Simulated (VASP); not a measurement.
# Cu5C2 in VASP: further runs

Aim: see how the results for Cu5C2 move with the level of theory and the settings. Levels: PBE+D3(BJ), vdW-DF-cx, LDA, optB86b-vdW. Tasks: relaxation of the atoms.

All numbers are computed with VASP 6.6.1; they aren't measurements. Logs are shortened: lines on timing, memory, paths and dates and some standing lists are left out, and cuts for length are marked.

## 1. The structure

The cell holds a slab with vacuum, 7 atoms: a = 2.460 Å, b = 2.460 Å, c = 30.000 Å, α = 90.00°, β = 90.00°, γ = 60.00°.

## 2. Relaxation of the atoms, PBE+D3(BJ)

INCAR

```
ALGO = Normal ; EDIFF = 1E-6
EDIFFG = -0.01 ; ENCUT = 450
GGA = PE ; IBRION = 2
ISIF = 2 ; ISMEAR = 0
IVDW = 12 ; LASPH = T
LCHARG = F ; LREAL = F
LWAVE = F ; NELM = 80
NSW = 40 ; PREC = Accurate
SIGMA = 0.1
```

KPOINTS

```
k-points
0
Gamma
  14 14 1
```

POSCAR

```
Cu5C2
1.0
    2.4600000000      0.0000000000      0.0000000000
    1.2300000000      2.1304224933      0.0000000000
    0.0000000000      0.0000000000     30.0000000000
Cu C
5 2
Direct
    0.6666666667      0.6666666667      0.1333333333
    0.3333333333      0.3333333333      0.2029040408
    0.0000000000      0.0000000000      0.2724747482
    0.6666666667      0.6666666667      0.3420454556
    0.3333333333      0.3333333333      0.4116161631
    0.3333333333      0.3333333333      0.5182828297
    0.0000000000      0.0000000000      0.5182828297
```

Potentials or basis: VASP PAW PBE potentials, release 64 (Cu, C).

The run is started by

```console
> cat potpaw_PBE.64/Cu/POTCAR potpaw_PBE.64/C/POTCAR > POTCAR
> mpirun -np 1 vasp_std > vasp.out
```

OUTCAR:

```text
EDIFF = 1E-6
   EDIFFG = -0.01
   ENCUT = 450
   GGA = PE
   IBRION = 2
   ISIF = 2
   ISMEAR = 0
   IVDW = 12
   LASPH = T
   LREAL = F
   NELM = 80
   NSW = 40
   PREC = Accurate
 IVDW          = 12

 ion  position               nearest neighbor table
   1  0.667  0.667  0.133-   2 2.52   2 2.52   2 2.52
   2  0.333  0.333  0.203-   3 2.52   3 2.52   3 2.52   1 2.52   1 2.52   1 2.52
   3  0.000  0.000  0.272-   2 2.52   4 2.52   2 2.52   4 2.52   2 2.52   4 2.52
   4  0.667  0.667  0.342-   3 2.52   3 2.52   3 2.52   5 2.52   5 2.52   5 2.52
   5  0.333  0.333  0.412-   4 2.52   4 2.52   4 2.52
   6  0.333  0.333  0.518-   7 1.42   7 1.42   7 1.42
   7  0.000  0.000  0.518-   6 1.42   6 1.42   6 1.42

  LATTYP: Found a hexagonal cell.
 ALAT       =     2.4600000000
 C/A-ratio  =    12.1951219513

  Lattice vectors:

 A1 = (  -1.2300000000,  -2.1304224933,   0.0000000000)
 A2 = (   2.4600000000,   0.0000000000,   0.0000000000)
 A3 = (   0.0000000000,   0.0000000000,  30.0000000000)

Analysis of symmetry for initial positions (statically):
=====================================================================
 Subroutine PRICEL returns:
 Original cell was already a primitive cell.

 Routine SETGRP: Setting up the symmetry group for a
 hexagonal supercell.

 Subroutine GETGRP returns: Found  6 space group operations
 (whereof  6 operations were pure point group operations)
 out of a pool of 24 trial point group operations.

The static configuration has the point symmetry C_3v.

Analysis of symmetry for dynamics (positions and initial velocities):
=====================================================================
 Subroutine PRICEL returns:
 Original cell was already a primitive cell.

 Routine SETGRP: Setting up the symmetry group for a
 hexagonal supercell.

 Subroutine GETGRP returns: Found  6 space group operations
 (whereof  6 operations were pure point group operations)
 out of a pool of 24 trial point group operations.

The dynamic configuration has the point symmetry C_3v.

 Subroutine INISYM returns: Found  6 space group operations
 (whereof  6 operations are pure point group operations),
 and found     1 'primitive' translations

----------------------------------------------------------------------------------------

                                     Primitive cell

  volume of cell :     157.2252

  direct lattice vectors                    reciprocal lattice vectors
     2.460000000  0.000000000  0.000000000     0.406504065 -0.234695231  0.000000000
     1.230000000  2.130422493  0.000000000     0.000000000  0.469390463  0.000000000
     0.000000000  0.000000000 30.000000000     0.000000000  0.000000000  0.033333333

  length of vectors
     2.460000000  2.460000000 30.000000000     0.469390463  0.469390463  0.033333333

  position of ions in fractional coordinates (direct lattice)
     0.666666667  0.666666667  0.133333333
     0.333333333  0.333333333  0.202904041
     0.000000000  0.000000000  0.272474748
     0.666666667  0.666666667  0.342045456
     0.333333333  0.333333333  0.411616163
     0.333333333  0.333333333  0.518282830
     0.000000000  0.000000000  0.518282830

  ion indices of the primitive-cell ions
   primitive index   ion index
                 1           1
                 2           2
                 3           3
                 4           4
                 5           5
                 6           6
                 7           7

----------------------------------------------------------------------------------------

 KPOINTS: k-points

Automatic generation of k-mesh.
 Grid dimensions read from file:
 generate k-points for:   14   14    1

 Generating k-lattice:

  Cartesian coordinates                     Fractional coordinates (reciprocal lattice)
     0.029036005 -0.016763945  0.000000000     0.071428571  0.000000000  0.000000000
     0.000000000  0.033527890  0.000000000     0.000000000  0.071428571  0.000000000
     0.000000000  0.000000000  0.033333333     0.000000000  0.000000000  1.000000000

  Length of vectors
     0.033527890  0.033527890  0.033333333

  Shift w.r.t. Gamma in fractional coordinates (k-lattice)
     0.000000000  0.000000000  0.000000000

 Subroutine IBZKPT returns following result:
 ===========================================

 Found     24 irreducible k-points:

 Following reciprocal coordinates:
            Coordinates               Weight
  0.000000  0.000000  0.000000      1.000000
  0.071429  0.000000  0.000000      6.000000
  0.142857  0.000000  0.000000      6.000000
  0.214286  0.000000  0.000000      6.000000
  0.285714  0.000000  0.000000      6.000000
  0.357143  0.000000  0.000000      6.000000
[... 16 lines left out ...]
 -0.428571  0.285714  0.000000      6.000000
 -0.357143  0.285714  0.000000      6.000000
   k-points           NKPTS =     24   k-points in BZ     NKDIM =     24   number of bands    NBANDS=     37
   number of dos      NEDOS =    301   number of ions     NIONS =      7
   total plane-waves  NPLWV =  68040
   dimension x,y,z NGX =    18 NGY =   18 NGZ =  210
   dimension x,y,z NGXF=    36 NGYF=   36 NGZF=  420
   ions per type =               5   2
   NGX,Y,Z   is equivalent  to a cutoff of  12.16, 12.16, 11.64 a.u.
   NGXF,Y,Z  is equivalent  to a cutoff of  24.33, 24.33, 23.27 a.u.
 SYSTEM =  unknown system
   PREC   = accura    normal or accurate (medium, high low for compatibility)
   ISTART =      0    job   : 0-new  1-cont  2-samecut
   ICHARG =      2    charge: 1-file 2-atom 10-const
   ISPIN  =      1    spin polarized calculation?
   LNONCOLLINEAR =      F non collinear calculations
   LSORBIT =      F    spin-orbit coupling
   LASPH  =      T    aspherical Exc in radial PAW
   ENCUT  =  450.0 eV  33.07 Ry    5.75 a.u.   4.25  4.25 51.89*2*pi/ulx,y,z
   NELM   =     80;   NELMIN=  2; NELMDL= -5     # of ELM steps
   EDIFF  = 0.1E-05   stopping-criterion for ELM
   LREAL  =      F    real-space projection
   EDIFFG = -.1E-01   stopping-criterion for IOM
   NSW    =     40    number of steps for IOM
   IBRION =      2    ionic relax: 0-MD 1-quasi-New 2-CG
   NFREE  =      1    steps in history (QN), initial steepest desc. (CG)
   ISIF   =      2    stress and relaxation
   ISYM   =      2    0-nonsym 1-usesym 2-fastsym
   POTIM  = 0.5000    time-step for ionic-motion
   TEBEG  =    0.0;   TEEND  =   0.0 temperature during run
   PSTRESS=    0.0 pullay stress
   NELECT =      63.0000    total number of electrons
   NUPDOWN=      -1.0000    fix difference up-down
   EMIN   =  10.00;   EMAX   =-10.00  energy-range for DOS
   EFERMI =   0.00;   METHOD = LEGACY
   ISMEAR =     0;   SIGMA  =   0.10  broadening in eV -4-tet -1-fermi 0-gaus
   EFERMI_NEDOS =   21; number of points for ismear=-14 and -15
   IALGO  =     38    algorithm
   IMIX   =      4    mixing-type and parameters
     AMIX     =   0.40;   BMIX     =  1.00
     AMIX_MAG =   1.60;   BMIX_MAG =  1.00
  volume/ion in A,a.u.               =      22.46       151.57
  Fermi-wavevector in a.u.,A,eV,Ry     =   1.206927  2.280761 19.819234  1.456673
  Thomas-Fermi vector in A             =   2.342580
   LORBIT       =      0    0 simple, 1 ext, 2 COOP (PROOUT), +10 PAW based schemes
   GGA     = PE    functional components
   LHFCALC =     F    Hartree Fock is set to
   AEXX    =    0.0000 exact exchange contribution
   IVDW    =    12    specifies the selected vdW correction
   LEPSILON=     F    determine dielectric tensor
   LRPA    =     F    only Hartree local field effects (RPA)
 conjugate gradient relaxation of ions
 non-spin polarized calculation
 Gauss-broadening in eV      SIGMA  =   0.10
  energy-cutoff  :      450.00
  volume of cell :      157.23
 maximum number of plane-waves:      3469
 NGX is ok and might be reduce to    18
   NGX =  9   NGY =  9   NGZ =103

--------------------------------------- Ionic step        1  -------------------------------------------

 number of electron      62.9999966 magnetization

 Free energy of the ion-electron system (eV)
  ---------------------------------------------------
  ext. energy  EPLUGINS =         0.00000000
  ---------------------------------------------------
  free energy    TOTEN  =       -35.95650601 eV

  energy without entropy =      -35.94629819  energy(sigma->0) =      -35.95140210

------------------------ aborting loop because EDIFF is reached ----------------------------------------

 Edisp (eV)   -2.87697

 E8    (eV) :    -1.2232

  FORCE on cell =-STRESS in cart. coord.  units (eV):
  Direction    XX          YY          ZZ          XY          YZ          ZX
  --------------------------------------------------------------------------------------
  -------------------------------------------------------------------------------------
  Total       2.52814     2.52814     0.08547     0.00000     0.00000     0.00000
  in kB      25.76255    25.76255     0.87097     0.00000     0.00000     0.00000
  external pressure =       17.47 kB  Pullay stress =        0.00 kB
[... 112 lines left out ...]
  FREE ENERGIE OF THE ION-ELECTRON SYSTEM (eV)
  ---------------------------------------------------
  free  energy   TOTEN  =       -38.8346032142 eV

  energy  without entropy=      -38.8243686739  energy(sigma->0) =      -38.82948594

[... ionic steps 4 to 23 ...]

--------------------------------------- Ionic step       24  -------------------------------------------

 number of electron      62.9999962 magnetization

------------------------ aborting loop because EDIFF is reached ----------------------------------------

 Edisp (eV)   -2.86543

 E8    (eV) :    -1.2182
[... 79 lines left out ...]
  energy  without entropy=      -38.8252800428  energy(sigma->0) =      -38.83034119

--------------------------------------- Ionic step       26  -------------------------------------------

 number of electron      62.9999962 magnetization

 Free energy of the ion-electron system (eV)
  ---------------------------------------------------
  ext. energy  EPLUGINS =         0.00000000
  ---------------------------------------------------
  free energy    TOTEN  =       -35.97066349 eV

  energy without entropy =      -35.96053059  energy(sigma->0) =      -35.96559704

 E-fermi :   1.0900     XC(G=0):  -6.3265

 val. band max:        1.0866397684   @ k =   0.5000   0.2143   0.0000
 cond. band min:       1.1967507043   @ k =   0.4286   0.0000   0.0000
 fundamental gap:      0.1101109359
 Fermi energy:         1.0900484698

 k-point     1 :       0.0000    0.0000    0.0000
  band No.  band energies     occupation
      1     -18.7266      2.00000
      2      -8.4983      2.00000
      3      -7.6320      2.00000
      4      -6.9678      2.00000
      5      -6.2066      2.00000
      6      -5.0075      2.00000
[... 987 lines left out ...]
  FREE ENERGIE OF THE ION-ELECTRON SYSTEM (eV)
  ---------------------------------------------------
  free  energy   TOTEN  =       -38.8354152719 eV

  energy  without entropy=      -38.8252823767  energy(sigma->0) =      -38.83034882

 reached required accuracy - stopping structural energy minimisation
```

Wall time 40 min (1 thread of Intel Xeon Platinum 8259CL at 2.50GHz (Skylake/Cascade Lake), shared host); peak memory 0.32 GiB.

Results:

```yaml
Free_energy: -38.8354 eV
Energy_gained_by_relaxing: 0.3 meV/atom
Ionic_steps: 26
Largest_force_after_relaxing: 0.009 eV/Å
Band_gap_on_the_k_mesh: none (metal or under the smearing width)
Dispersion_energy_per_atom: -0.409 eV
```

Forces in eV/Å, atoms in the order of the input:
```
Cu   0.000  0.000 -0.008
Cu   0.000  0.000  0.003
Cu   0.000  0.000  0.008
Cu   0.000  0.000 -0.007
Cu   0.000  0.000  0.001
C    0.000  0.000  0.009
C    0.000  0.000 -0.006
```

The path:
```tsv
step	energy change (eV)	largest force (eV/Å)	pressure (GPa)
1	0.0000	0.1038	1.75
2	-0.0009	0.0617	1.72
3	-0.0011	0.0316	1.68
4	-0.0011	0.0320	1.69
5	-0.0012	0.0248	1.67
6	-0.0012	0.0353	1.64
7	-0.0013	0.0270	1.64
8	-0.0015	0.0202	1.59
9	-0.0015	0.0260	1.59
10	-0.0015	0.0135	1.58
11	-0.0016	0.0206	1.57
12	-0.0016	0.0195	1.55
13	-0.0016	0.0212	1.54
14	-0.0016	0.0137	1.53
15	-0.0016	0.0152	1.51
16	-0.0017	0.0110	1.52
17	-0.0018	0.0120	1.50
18	-0.0018	0.0380	1.51
19	-0.0018	0.0278	1.51
20	-0.0018	0.0336	1.51
21	-0.0018	0.0299	1.52
22	-0.0018	0.0285	1.54
23	-0.0019	0.0244	1.51
24	-0.0019	0.0160	1.49
25	-0.0019	0.0149	1.46
26	-0.0019	0.0092	1.48
```

Final structure:
```cif
data_structure
_symmetry_space_group_name_H-M 'P 1'
_symmetry_Int_Tables_number 1
_cell_length_a 2.4600
_cell_length_b 2.4600
_cell_length_c 30.0000
_cell_angle_alpha 90.000
_cell_angle_beta 90.000
_cell_angle_gamma 60.000
_cell_volume 157.23
loop_
_atom_site_label
_atom_site_type_symbol
_atom_site_fract_x
_atom_site_fract_y
_atom_site_fract_z
_atom_site_occupancy
Cu1 Cu 0.66667 0.66667 0.13211 1
Cu2 Cu 0.33333 0.33333 0.20239 1
Cu3 Cu 0.00000 0.00000 0.27203 1
Cu4 Cu 0.66667 0.66667 0.34167 1
Cu5 Cu 0.33333 0.33333 0.41172 1
C1 C 0.33333 0.33333 0.51949 1
C2 C 0.00000 0.00000 0.51954 1
```

Caveat: the cutoff is under 1.25 times the usual one of these potentials, so pressure, stress and relaxed cells hold a basis-set (Pulay) error.

(Continued in part 2 of 2.)
